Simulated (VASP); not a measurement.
Method: PBE GGA, VASP's PBE PAW potentials (set 64) (plane waves; VASP 6.6.1).

VASP input:

### KPOINTS
```
Automatic mesh
0
Gamma
8 8 8
0 0 0
```

File POSCAR:
```
NaCl
2.8394560
  0.0000000000   0.9999998871   0.9999998871
  0.9999998871   0.0000000000   0.9999998871
  0.9999998871   0.9999998871   0.0000000000
Na Cl
1 1
Cartesian
  0.0000000000   0.0000000000   0.0000000000
  1.0704359144   0.9999998871   0.9999998871
```

INCAR:
```
SYSTEM = NaCl
PREC = Accurate
ENCUT = 480
EDIFF = 1E-7
NELM = 100
ALGO = Normal
LREAL = .FALSE.
LASPH = .TRUE.
ISMEAR = 0
SIGMA = 0.05
GGA = PE
LWAVE = .FALSE.
LCHARG = .FALSE.
ISIF = 2
```

POTCAR, in this order: Na_pv Cl (PBE.64 set). Program: vasp_std.

### Question
Predict the energy per atom (σ→0), largest force, band gap (on the k-mesh).

### Answer

```json
{
  "energy per atom (σ→0)": "-3.375 eV/atom",
  "band gap (on the k-mesh)": "5.03 eV",
  "largest_force": "0.01151 Ry/bohr"
}
```

**OSZICAR**
```
...
DAV:   8    -0.674993916133E+01   -0.59678E-02   -0.99257E-03  1346   0.106E+00    0.241E-01
DAV:   9    -0.674988768822E+01    0.51473E-04   -0.21958E-04  1598   0.145E-01    0.128E-01
DAV:  10    -0.675004897011E+01   -0.16128E-03   -0.34772E-04  1367   0.169E-01    0.511E-02
DAV:  11    -0.675004054860E+01    0.84215E-05   -0.17359E-05  1517   0.436E-02    0.137E-02
DAV:  12    -0.675004061915E+01   -0.70546E-07   -0.13310E-06  1421   0.115E-02    0.632E-03
DAV:  13    -0.675004072323E+01   -0.10409E-06   -0.62615E-07  1397   0.856E-03    0.170E-03
DAV:  14    -0.675004072460E+01   -0.13708E-08   -0.11448E-07  1415   0.301E-03
   1 F= -.67500407E+01 E0= -.67500407E+01  d E =-.207874E-16
```

The compound is NaCl in the rock salt structure. This cell was strained or had an atom moved on purpose.
